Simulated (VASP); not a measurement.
Calculation: PBEsol GGA, VASP's PBE PAW potentials (set 64) (plane waves; VASP).

VASP ran on this input.

INCAR:
```
NELM  =  100   ! most electronic steps
NSW  =  40   ! most ionic steps
ISMEAR  =  0   ! Gaussian
ALGO  =  Normal   ! blocked Davidson
GGA  =  PS   ! PBEsol
EDIFFG  =  -0.02   ! ionic stop
ENCUT  =  500   ! plane-wave cut-off (eV)
LCHARG  =  F
PREC  =  Accurate
PSTRESS  =  450
SYSTEM  =  SrCl2
ISIF  =  3
IBRION  =  2
LMAXMIX  =  4   ! l cut-off of mixed one-centre charges
SIGMA  =  0.05   ! width (eV)
EDIFF  =  1E-6   ! SCF stop (eV)
LASPH  =  T
LREAL  =  F   ! projection in real space or not
LWAVE  =  F
```

### POSCAR
```
SrCl2
1
    0.0000000000     3.0732195696     3.0732195696
    3.0732195696     0.0000000000     3.0732195696
    3.0732195696     3.0732195696     0.0000000000
Sr Cl
1 2
Direct
  0.0000000000   0.0000000000   0.0000000000
  0.2500000000   0.2500000000   0.2500000000
  0.7500000000   0.7500000000   0.7500000000
```

**KPOINTS**
```
Automatic mesh
0
Gamma
6 6 6
0 0 0
```

POTCAR, in this order: Sr_sv Cl (PBE.64 set). Program: vasp_std.

What VASP printed:

File OSZICAR:
```
       N       E                     dE             d eps       ncg     rms          rms(c)
DAV:   1     0.145491682940E+03    0.14549E+03   -0.12314E+04   512   0.137E+03
DAV:   2    -0.534670310620E+01   -0.15084E+03   -0.14898E+03   672   0.255E+02
DAV:   3    -0.117843234204E+02   -0.64376E+01   -0.64311E+01   784   0.570E+01
DAV:   4    -0.119410119124E+02   -0.15669E+00   -0.15667E+00   800   0.720E+00
DAV:   5    -0.119437306610E+02   -0.27187E-02   -0.27187E-02   760   0.802E-01    0.344E+01
DAV:   6    -0.116978751749E+02    0.24586E+00   -0.40200E-01   640   0.380E+00    0.208E+01
DAV:   7    -0.116649759134E+02    0.32899E-01   -0.33910E-01   576   0.387E+00    0.116E+00
DAV:   8    -0.116600617589E+02    0.49142E-02   -0.48918E-02   632   0.138E+00    0.340E-01
DAV:   9    -0.116610498435E+02   -0.98808E-03   -0.17495E-03   632   0.341E-01    0.168E-01
DAV:  10    -0.116614604021E+02   -0.41056E-03   -0.34920E-04   624   0.118E-01    0.501E-02
DAV:  11    -0.116615202020E+02   -0.59800E-04   -0.53960E-05   656   0.476E-02    0.196E-02
DAV:  12    -0.116615277306E+02   -0.75286E-05   -0.91209E-06   608   0.198E-02    0.427E-03
DAV:  13    -0.116615279658E+02   -0.23515E-06   -0.51967E-07   584   0.624E-03
   1 F= 0.46431677E+01 E0= 0.46431677E+01  d E =0.464317E+01
       N       E                     dE             d eps       ncg     rms          rms(c)
DAV:   1    -0.161890040960E+02   -0.45275E+01   -0.24734E+02   568   0.129E+02    0.631E+01
DAV:   2    -0.839333810657E+01    0.77957E+01   -0.13026E+01   528   0.276E+01    0.195E+01
DAV:   3    -0.652532021349E+01    0.18680E+01   -0.72674E+00   800   0.171E+01    0.566E+00
DAV:   4    -0.661892972628E+01   -0.93610E-01   -0.44780E-01   792   0.370E+00    0.327E+00
DAV:   5    -0.669165750129E+01   -0.72728E-01   -0.13833E-01   848   0.189E+00    0.787E-01
DAV:   6    -0.669604282404E+01   -0.43853E-02   -0.90333E-03   712   0.764E-01    0.373E-01
DAV:   7    -0.669600672690E+01    0.36097E-04   -0.64403E-04   624   0.208E-01    0.175E-01
DAV:   8    -0.669599817995E+01    0.85469E-05   -0.67966E-05   664   0.910E-02    0.651E-02
DAV:   9    -0.669600326386E+01   -0.50839E-05   -0.58738E-06   720   0.177E-02    0.381E-02
DAV:  10    -0.669600333870E+01   -0.74837E-07   -0.88983E-06   784   0.166E-02
   2 F= 0.56809525E+01 E0= 0.56809525E+01  d E =0.103778E+01
       N       E                     dE             d eps       ncg     rms          rms(c)
DAV:   1    -0.144859622368E+02   -0.77900E+01   -0.10274E+02   560   0.783E+01    0.306E+01
DAV:   2    -0.116978585460E+02    0.27881E+01   -0.10062E+01   736   0.207E+01    0.170E+01
DAV:   3    -0.107389936684E+02    0.95886E+00   -0.15094E+00   808   0.829E+00    0.147E+01
DAV:   4    -0.106184765660E+02    0.12052E+00   -0.67809E-01   824   0.490E+00    0.717E+00
DAV:   5    -0.106372870951E+02   -0.18811E-01   -0.21937E-01   880   0.269E+00    0.122E+00
DAV:   6    -0.106363599947E+02    0.92710E-03   -0.56692E-03   576   0.656E-01    0.433E-01
DAV:   7    -0.106365570557E+02   -0.19706E-03   -0.16128E-03   800   0.329E-01    0.843E-02
DAV:   8    -0.106365052454E+02    0.51810E-04   -0.18362E-04   592   0.114E-01    0.499E-02
DAV:   9    -0.106365218661E+02   -0.16621E-04   -0.17272E-05   632   0.366E-02    0.129E-02
DAV:  10    -0.106365230454E+02   -0.11793E-05   -0.27349E-06   528   0.128E-02    0.149E-03
DAV:  11    -0.106365230369E+02    0.84965E-08   -0.21835E-07   256   0.388E-03
   3 F= 0.44043593E+01 E0= 0.44043593E+01  d E =-.238808E+00
       N       E                     dE             d eps       ncg     rms          rms(c)
DAV:   1    -0.105655196127E+02    0.71003E-01   -0.75504E-02   616   0.214E+00    0.678E-01
DAV:   2    -0.105631255492E+02    0.23941E-02   -0.54024E-03   632   0.533E-01    0.328E-01
DAV:   3    -0.105624825628E+02    0.64299E-03   -0.20485E-03   752   0.304E-01    0.180E-01
DAV:   4    -0.105625238522E+02   -0.41289E-04   -0.22023E-04   856   0.823E-02    0.915E-02
DAV:   5    -0.105625521253E+02   -0.28273E-04   -0.58008E-05   872   0.390E-02    0.188E-02
DAV:   6    -0.105625499959E+02    0.21294E-05   -0.32116E-06   616   0.145E-02    0.102E-02
DAV:   7    -0.105625499762E+02    0.19751E-07   -0.13423E-06   440   0.648E-03
   4 F= 0.44032700E+01 E0= 0.44032700E+01  d E =-.239898E+00
```

### OUTCAR
```
------------------------ aborting loop because EDIFF is reached ----------------------------------------
  FORCE on cell =-STRESS in cart. coord.  units (eV):
  Direction    XX          YY          ZZ          XY          YZ          ZX
  --------------------------------------------------------------------------------------
  Total       14.9143922     14.9143922     14.9143922     -0.0000000      0.0000000     -0.0000000
  in kB      448.4536406    448.4536406    448.4536406     -0.0000000      0.0000000     -0.0000000
  external PRESSURE =      -1.5463594 kB  Pullay stress =     450.0000000 kB
  volume of cell :       53.28
      direct lattice vectors                 reciprocal lattice vectors
     0.000000000  2.986685754  2.986685754    -0.167409644  0.167409644  0.167409644
     2.986685754  0.000000000  2.986685754     0.167409644 -0.167409644  0.167409644
     2.986685754  2.986685754  0.000000000     0.167409644  0.167409644 -0.167409644
 POSITION                                       TOTAL-FORCE (eV/Angst)
 -----------------------------------------------------------------------------------
      2.98669      2.98669      5.97337        -0.000000      0.000000     -0.000000
      1.49334      1.49334      1.49334         0.000000     -0.000000      0.000000
      4.48003      4.48003      4.48003        -0.000000     -0.000000     -0.000000
 -----------------------------------------------------------------------------------
    total drift:                               -0.000000     -0.000000      0.000000
  FREE ENERGIE OF THE ION-ELECTRON SYSTEM (eV)
  ---------------------------------------------------
  free  energy   TOTEN  =       -10.5625499762 eV

  energy  without entropy=      -10.5625499762  energy(sigma->0) =      -10.56254998
  enthalpy is  TOTEN    =         4.4032700497 eV   P V=       14.9658200259

 reached required accuracy - stopping structural energy minimisation
```
(Selected blocks of OUTCAR.)

### CONTCAR
```
SrCl2
   1.00000000000000
     0.0000000000000000    2.9866857536803431    2.9866857536803431
     2.9866857536803431    0.0000000000000000    2.9866857536803431
     2.9866857536803431    2.9866857536803431    0.0000000000000000
  Sr              Cl
     1     2
Direct
     1.0000000000000000    1.0000000000000000    0.0000000000000000
     0.2500000000000000    0.2500000000000000    0.2500000000000000
     0.7500000000000000    0.7500000000000000    0.7500000000000000
```

Energy and stress use the plane-wave basis of the starting cell.

The compound is SrCl2 in the fluorite structure. This run relaxes it under an external pressure of 45 GPa. Fluorite is its phase at ambient pressure; under compression SrCl2 turns to denser structures such as the cotunnite type, so the cell here is a hypothetical one. Symmetry was kept, so distortions that lower it aren't found.
